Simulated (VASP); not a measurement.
These are PBEsol GGA, VASP's PBE PAW potentials (set 64) (plane waves; VASP) values and carry that method's errors.

A VASP calculation is set up with these files.

INCAR:
```
! general
SYSTEM   = HfO2
PREC     = Accurate
ENCUT    = 520
LREAL    = F
LASPH    = T

! electronic loop
EDIFF    = 1E-8
NELM     = 100
ALGO     = Normal
LMAXMIX  = 6

! smearing
ISMEAR   = 0
SIGMA    = 0.01

! functional
GGA      = PS

! ions
IBRION   = 8
NSW      = 1

! output
LWAVE    = F
LCHARG   = F

! other
LEPSILON = T
```

**KPOINTS**
```
K-points
0
Gamma
 8 8 8
```

File POSCAR:
```
HfO2
1
    0.0000000000     2.5100842287     2.5100842287
    2.5100842287     0.0000000000     2.5100842287
    2.5100842287     2.5100842287     0.0000000000
Hf O
1 2
Direct
  0.0000000000   0.0000000000   0.0000000000
  0.2500000000   0.2500000000   0.2500000000
  0.7500000000   0.7500000000   0.7500000000
```

POTCAR, in this order: Hf_pv O (PBE.64 set). Program: vasp_std.

The resulting files:

OSZICAR:
```
...
RMM:   2    -0.414827343313E+00   -0.54481E-02   -0.14236E-02  1460   0.774E-01
RMM:   3    -0.415069244436E+00   -0.24190E-03   -0.47550E-04  1429   0.820E-02
RMM:   4    -0.415083615958E+00   -0.14372E-04   -0.19910E-05  1492   0.160E-02
RMM:   5    -0.415084399202E+00   -0.78324E-06   -0.19491E-06  1371   0.335E-03
RMM:   6    -0.415084489552E+00   -0.90350E-07   -0.11939E-07  1191   0.799E-04
RMM:   7    -0.415084494945E+00   -0.53928E-08   -0.27126E-08   860   0.226E-04
 Linear response to external field, progress :
  Direction:   1
       N       E                     dE             d eps       ncg     rms          rms(c)
RMM:   1    -0.383430930054E+00   -0.38343E+00   -0.15878E+00  3435   0.436E+00
RMM:   2    -0.390841757043E+00   -0.74108E-02   -0.13018E-02  2985   0.763E-01    0.160E+00
RMM:   3    -0.384145421124E+00    0.66963E-02   -0.73134E-03  2781   0.696E-01    0.840E-01
RMM:   4    -0.394957800914E+00   -0.10812E-01   -0.82120E-03  2944   0.747E-01    0.161E-01
RMM:   5    -0.397652887587E+00   -0.26951E-02   -0.28355E-04  2868   0.142E-01    0.654E-02
RMM:   6    -0.398892863457E+00   -0.12400E-02   -0.18524E-05  3024   0.390E-02    0.273E-02
RMM:   7    -0.399078913579E+00   -0.18605E-03   -0.18554E-06  2991   0.108E-02    0.547E-03
RMM:   8    -0.399100695517E+00   -0.21782E-04   -0.11890E-07  3011   0.265E-03    0.988E-04
RMM:   9    -0.399108582146E+00   -0.78866E-05   -0.16942E-08  2959   0.845E-04    0.259E-04
RMM:  10    -0.399109662361E+00   -0.10802E-05    0.18349E-08  2739   0.232E-04    0.807E-05
RMM:  11    -0.399109970454E+00   -0.30809E-06   -0.46042E-08  1877   0.803E-05    0.181E-05
RMM:  12    -0.399109859261E+00    0.11119E-06   -0.45162E-09  1144   0.520E-05    0.656E-06
 Linear response to external field, progress :
  Direction:   2
       N       E                     dE             d eps       ncg     rms          rms(c)
RMM:   1    -0.383345383921E+00   -0.38335E+00   -0.15870E+00  3443   0.436E+00
RMM:   2    -0.390836328396E+00   -0.74909E-02   -0.13081E-02  2987   0.766E-01    0.160E+00
RMM:   3    -0.384145912819E+00    0.66904E-02   -0.73320E-03  2793   0.696E-01    0.840E-01
RMM:   4    -0.394945394898E+00   -0.10799E-01   -0.82047E-03  2944   0.746E-01    0.162E-01
RMM:   5    -0.397675109585E+00   -0.27297E-02   -0.28524E-04  2867   0.142E-01    0.650E-02
RMM:   6    -0.398892096534E+00   -0.12170E-02   -0.18066E-05  3021   0.385E-02    0.276E-02
RMM:   7    -0.399078746139E+00   -0.18665E-03   -0.18684E-06  2989   0.109E-02    0.546E-03
RMM:   8    -0.399100653788E+00   -0.21908E-04   -0.11886E-07  3016   0.265E-03    0.110E-03
RMM:   9    -0.399108615245E+00   -0.79615E-05   -0.12355E-08  3000   0.826E-04    0.272E-04
RMM:  10    -0.399109871676E+00   -0.12564E-05    0.17444E-08  2678   0.224E-04    0.833E-05
RMM:  11    -0.399110037354E+00   -0.16568E-06    0.91400E-09  1767   0.700E-05    0.167E-05
RMM:  12    -0.399109888345E+00    0.14901E-06   -0.75860E-09  1155   0.530E-05    0.803E-06
 Linear response to external field, progress :
  Direction:   3
       N       E                     dE             d eps       ncg     rms          rms(c)
RMM:   1    -0.383322500007E+00   -0.38332E+00   -0.15868E+00  3435   0.436E+00
RMM:   2    -0.390838705840E+00   -0.75162E-02   -0.13106E-02  2980   0.767E-01    0.160E+00
RMM:   3    -0.384144716093E+00    0.66940E-02   -0.73156E-03  2788   0.696E-01    0.840E-01
RMM:   4    -0.394949330987E+00   -0.10805E-01   -0.82001E-03  2942   0.747E-01    0.162E-01
RMM:   5    -0.397664099249E+00   -0.27148E-02   -0.28540E-04  2872   0.142E-01    0.653E-02
RMM:   6    -0.398892391429E+00   -0.12283E-02   -0.18289E-05  3026   0.388E-02    0.275E-02
RMM:   7    -0.399078721625E+00   -0.18633E-03   -0.18590E-06  2980   0.108E-02    0.546E-03
RMM:   8    -0.399100678047E+00   -0.21956E-04   -0.11972E-07  3014   0.264E-03    0.105E-03
RMM:   9    -0.399108575321E+00   -0.78973E-05   -0.20871E-08  2995   0.826E-04    0.265E-04
RMM:  10    -0.399109790728E+00   -0.12154E-05   -0.34480E-08  2687   0.224E-04    0.798E-05
RMM:  11    -0.399109979331E+00   -0.18860E-06   -0.48714E-08  1763   0.707E-05    0.155E-05
RMM:  12    -0.399109839739E+00    0.13959E-06   -0.55772E-10  1146   0.526E-05    0.732E-06
 Linear response DOF=           2
 Linear response progress:
  Degree of freedom:   1/  2
       N       E                     dE             d eps       ncg     rms          rms(c)
RMM:   1    -0.233277061416E+00   -0.23328E+00    0.22092E+00  2207   0.110E+01
RMM:   2    -0.225492903587E+00    0.77842E-02   -0.32144E-02  2679   0.133E+00    0.106E+00
RMM:   3    -0.224749346350E+00    0.74356E-03   -0.11915E-03  3063   0.197E-01    0.610E-01
RMM:   4    -0.223921787717E+00    0.82756E-03   -0.17536E-04  3312   0.965E-02    0.190E-01
RMM:   5    -0.223666483419E+00    0.25530E-03   -0.18390E-05  3516   0.306E-02    0.252E-02
RMM:   6    -0.223687373339E+00   -0.20890E-04   -0.38114E-06  3398   0.126E-02    0.194E-02
RMM:   7    -0.223685825707E+00    0.15476E-05   -0.34004E-06  3699   0.310E-03    0.135E-02
RMM:   8    -0.223680672936E+00    0.51528E-05   -0.13421E-05  3209   0.154E-03    0.106E-03
RMM:   9    -0.223680667224E+00    0.57123E-08   -0.90173E-06  3749   0.480E-04    0.842E-05
RMM:  10    -0.223680876670E+00   -0.20945E-06   -0.40706E-06  3559   0.208E-04    0.378E-05
RMM:  11    -0.223680912098E+00   -0.35428E-07   -0.22187E-06  3865   0.834E-05    0.444E-05
RMM:  12    -0.223680932852E+00   -0.20754E-07   -0.12406E-06  3651   0.385E-05    0.289E-05
RMM:  13    -0.223680954555E+00   -0.21704E-07   -0.67720E-07  3460   0.207E-05    0.319E-05
RMM:  14    -0.223680955662E+00   -0.11065E-08   -0.37162E-07  2746   0.111E-05    0.138E-05
RMM:  15    -0.223680956460E+00   -0.79787E-09   -0.20017E-07  2317   0.700E-06    0.562E-06
RMM:  16    -0.223680957494E+00   -0.10345E-08   -0.11122E-07  2186   0.485E-06    0.773E-07
RMM:  17    -0.223680957163E+00    0.33163E-09   -0.61691E-08  1938   0.371E-06    0.107E-06
 Linear response progress:
  Degree of freedom:   2/  2
       N       E                     dE             d eps       ncg     rms          rms(c)
RMM:   1    -0.375886573059E+00   -0.37589E+00    0.21466E-01  5843   0.428E+00
RMM:   2    -0.362456073515E+00    0.13430E-01   -0.15608E-02  4547   0.842E-01    0.809E-01
RMM:   3    -0.363931027888E+00   -0.14750E-02   -0.11901E-03  4480   0.226E-01    0.487E-01
RMM:   4    -0.366143286382E+00   -0.22123E-02   -0.77321E-04  4293   0.206E-01    0.455E-02
RMM:   5    -0.365931337396E+00    0.21195E-03   -0.44022E-05  4931   0.410E-02    0.311E-02
RMM:   6    -0.365862296660E+00    0.69041E-04   -0.24191E-06  4995   0.947E-03    0.247E-02
RMM:   7    -0.365865978775E+00   -0.36821E-05   -0.11355E-07  4818   0.268E-03    0.114E-02
RMM:   8    -0.365849091600E+00    0.16887E-04   -0.98784E-08  4618   0.239E-03    0.166E-03
RMM:   9    -0.365852260524E+00   -0.31689E-05   -0.42258E-09  5186   0.492E-04    0.546E-04
RMM:  10    -0.365852008694E+00    0.25183E-06    0.18996E-09  5267   0.137E-04    0.687E-05
RMM:  11    -0.365851863719E+00    0.14497E-06    0.10044E-08  5150   0.362E-05    0.152E-05
RMM:  12    -0.365851835468E+00    0.28251E-07   -0.29528E-09  5131   0.123E-05    0.156E-05
RMM:  13    -0.365851850103E+00   -0.14634E-07    0.17337E-09  4918   0.731E-06    0.881E-06
RMM:  14    -0.365851843383E+00    0.67194E-08    0.23365E-09  3644   0.431E-06    0.383E-06
 Linear response finished
```

OUTCAR:
```
------------------------ aborting loop because EDIFF is reached ----------------------------------------

 HEAD OF MICROSCOPIC STATIC DIELECTRIC TENSOR (INDEPENDENT PARTICLE, excluding Hartree and local field effects)
 ------------------------------------------------------
           5.475131     0.000000     0.000000
           0.000000     5.475131     0.000000
          -0.000000     0.000000     5.475131
 ------------------------------------------------------

 MACROSCOPIC STATIC DIELECTRIC TENSOR (including local field effects in DFT)
 ------------------------------------------------------
           5.314557     0.000000    -0.000000
           0.000000     5.314557    -0.000000
          -0.000000     0.000000     5.314557
 ------------------------------------------------------

 PIEZOELECTRIC TENSOR (including local field effects)  for field in x, y, z        (e  Angst)
          XX          YY          ZZ          XY          YZ          ZX
  --------------------------------------------------------------------------------
  x     0.00000     0.00000     0.00000     0.00000     0.00000     0.00000
  y     0.00000     0.00000     0.00000     0.00000     0.00000     0.00000
  z     0.00000     0.00000     0.00000     0.00000     0.00000     0.00000

 PIEZOELECTRIC TENSOR (including local field effects)  for field in x, y, z        (C/m^2)
          XX          YY          ZZ          XY          YZ          ZX
  --------------------------------------------------------------------------------
  x     0.00000     0.00000     0.00000     0.00000     0.00000     0.00000
  y     0.00000     0.00000     0.00000     0.00000     0.00000     0.00000
  z     0.00000     0.00000     0.00000     0.00000     0.00000     0.00000

 BORN EFFECTIVE CHARGES (including local field effects) (in |e|, cummulative output)
 ---------------------------------------------------------------------------------
 ion    1
    1     5.52830     0.00000     0.00000
    2     0.00000     5.52830     0.00000
    3     0.00000     0.00000     5.52830
 ion    2
    1    -2.76415     0.00000     0.00000
    2     0.00000    -2.76415     0.00000
    3     0.00000     0.00000    -2.76415
 ion    3
    1    -2.76415     0.00000     0.00000
    2     0.00000    -2.76415     0.00000
    3     0.00000     0.00000    -2.76415

   1 f  =   17.674629 THz   111.052967 2PiTHz  589.562151 cm-1    73.096358 meV
             X         Y         Z           dx          dy          dz
      0.000000  0.000000  0.000000     0.000000    0.000000   -0.000000
      1.255042  1.255042  1.255042    -0.004152   -0.707095    0.000000
      3.765126  3.765126  3.765126     0.004152    0.707095   -0.000000

   2 f  =   17.674629 THz   111.052967 2PiTHz  589.562151 cm-1    73.096358 meV
             X         Y         Z           dx          dy          dz
      0.000000  0.000000  0.000000    -0.000000    0.000000   -0.000000
      1.255042  1.255042  1.255042    -0.707095    0.004152    0.000000
      3.765126  3.765126  3.765126     0.707095   -0.004152   -0.000000

   3 f  =   17.674629 THz   111.052967 2PiTHz  589.562151 cm-1    73.096358 meV
             X         Y         Z           dx          dy          dz
      0.000000  0.000000  0.000000     0.000000    0.000000   -0.000000
      1.255042  1.255042  1.255042     0.000000    0.000000    0.707107
      3.765126  3.765126  3.765126    -0.000000   -0.000000   -0.707107

   4 f  =    7.418992 THz    46.614899 2PiTHz  247.470920 cm-1    30.682470 meV
             X         Y         Z           dx          dy          dz
      0.000000  0.000000  0.000000     0.002291    0.056043   -0.386383
      1.255042  1.255042  1.255042    -0.003819   -0.093442    0.644232
      3.765126  3.765126  3.765126    -0.003819   -0.093442    0.644232

   5 f  =    7.418992 THz    46.614899 2PiTHz  247.470920 cm-1    30.682470 meV
             X         Y         Z           dx          dy          dz
      0.000000  0.000000  0.000000     0.390108   -0.015921    0.000003
      1.255042  1.255042  1.255042    -0.650443    0.026545   -0.000006
      3.765126  3.765126  3.765126    -0.650443    0.026545   -0.000006

   6 f  =    7.418992 THz    46.614899 2PiTHz  247.470920 cm-1    30.682470 meV
             X         Y         Z           dx          dy          dz
      0.000000  0.000000  0.000000    -0.015755   -0.386061   -0.056090
      1.255042  1.255042  1.255042     0.026269    0.643696    0.093520
      3.765126  3.765126  3.765126     0.026269    0.643696    0.093520

   7 f/i=    0.004248 THz     0.026689 2PiTHz    0.141685 cm-1     0.017567 meV
             X         Y         Z           dx          dy          dz
      0.000000  0.000000  0.000000    -0.917808    0.070817    0.013274
      1.255042  1.255042  1.255042    -0.275231    0.021236    0.003981
      3.765126  3.765126  3.765126    -0.275231    0.021236    0.003981

   8 f/i=    0.004248 THz     0.026689 2PiTHz    0.141685 cm-1     0.017567 meV
             X         Y         Z           dx          dy          dz
      0.000000  0.000000  0.000000     0.060207    0.660647    0.638344
      1.255042  1.255042  1.255042     0.018055    0.198114    0.191425
      3.765126  3.765126  3.765126     0.018055    0.198114    0.191425

   9 f/i=    0.004248 THz     0.026689 2PiTHz    0.141685 cm-1     0.017567 meV
             X         Y         Z           dx          dy          dz
      0.000000  0.000000  0.000000    -0.039577   -0.637254    0.663252
      1.255042  1.255042  1.255042    -0.011868   -0.191099    0.198895
      3.765126  3.765126  3.765126    -0.011868   -0.191099    0.198895

 MACROSCOPIC STATIC DIELECTRIC TENSOR IONIC CONTRIBUTION
 ------------------------------------------------------
          28.564132     0.000000     0.000000
           0.000000    28.564132     0.000000
           0.000000     0.000000    28.564132
 ------------------------------------------------------

 ELASTIC MODULI CONTR FROM IONIC RELAXATION (kBar)
 Direction    XX          YY          ZZ          XY          YZ          ZX
 --------------------------------------------------------------------------------
 XX          -0.0000      0.0000      0.0000     -0.0000      0.0000     -0.0000
...
```
(Selected blocks of OUTCAR.)

**OUTCAR**
```
 val. band max:        4.3884853812   @ k =   0.5000   0.5000   0.0000

 cond. band min:       8.1356538388   @ k =   0.5000   0.5000   0.0000


 Fermi energy:         4.5402362239

 k-point     1 :       0.0000    0.0000    0.0000
  band No.  band energies     occupation
      1     -25.1039      2.00000
      2     -25.1039      2.00000
      3     -25.1039      2.00000
      4     -14.4884      2.00000
      5     -11.2363      2.00000
      6      -1.1989      2.00000
      7      -1.1989      2.00000
      8      -1.1989      2.00000
      9       3.7574      2.00000
     10       3.7574      2.00000
     11       3.7574      2.00000
     12       8.2347      0.00000
     13       8.2347      0.00000
     14      10.2707      0.00000
     15      15.1849      0.00000

 k-point     2 :       0.1250    0.0000    0.0000
  band No.  band energies     occupation
      1     -25.1838      2.00000
      2     -25.1125      2.00000
      3     -25.1125      2.00000
      4     -14.2600      2.00000
      5     -11.4236      2.00000
      6      -1.0415      2.00000
      7      -1.0415      2.00000
      8      -0.7531      2.00000
      9       3.2885      2.00000
     10       3.4529      2.00000
     11       3.4529      2.00000
     12       8.5522      0.00000
     13       8.5522      0.00000
     14      10.8855      0.00000
     15      14.4172      0.00000

 k-point     3 :       0.2500    0.0000    0.0000
  band No.  band energies     occupation
      1     -25.3678      2.00000
      2     -25.1330      2.00000
      3     -25.1330      2.00000
      4     -13.7247      2.00000
      5     -11.7903      2.00000
      6      -0.6546      2.00000
      7      -0.6546      2.00000
      8       0.2735      2.00000
      9       2.3620      2.00000
     10       2.9095      2.00000
     11       2.9095      2.00000
     12       9.0215      0.00000
     13       9.0215      0.00000
     14      11.4918      0.00000
     15      13.8585      0.00000
...
```

Unless said otherwise, spin-orbit coupling is left out, though it shifts the bands of the heavy elements here.

The structure comes from a measured HfO2 entry (Fm-3m) of the Crystallography Open Database, whose conditions weren't checked. It was relaxed first, which changed the volume by -5 %.
